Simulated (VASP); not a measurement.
**CsSnI3 (cubic perovskite): computed properties**

The numbers are results of PBE GGA, VASP's PBE PAW potentials (set 64) (plane waves; VASP), not measurements.

```yaml
space_group: Pm-3m (221)
cell: a = b = c = 6.240 Å, α = β = γ = 90.00°
volume_per_atom: 48.60 Å³/atom
band gap (over mesh and band path): 0.37 eV
smallest direct gap (over mesh and band path): 0.37 eV
band_edge_character: direct, R to R
density: 4.32 g/cm³
optical Γ-point spectrum (without LO–TO splitting): 12 (×3), 26 (×3), 35 (×3), 63 (×3) cm⁻¹
```

```yaml
crystal:
  lattice:
    - [6.24034, 0.00000, 0.00000]
    - [0.00000, 6.24034, 0.00000]
    - [0.00000, 0.00000, 6.24034]
  atoms:
    - { symbol: Cs, position: [0.00000, 0.00000, 0.00000] }
    - { symbol: Sn, position: [0.50000, 0.50000, 0.50000] }
    - { symbol: I, position: [0.50000, 0.00000, 0.50000] }
    - { symbol: I, position: [0.00000, 0.50000, 0.50000] }
    - { symbol: I, position: [0.50000, 0.50000, 0.00000] }
```

Unless said otherwise, spin-orbit coupling is left out, though it shifts the bands of the heavy elements here.

The compound is CsSnI3 in the cubic perovskite structure, the ideal cubic form; the compound distorts at low or room temperature. It was relaxed first. Symmetry was kept, so distortions that lower it aren't found.
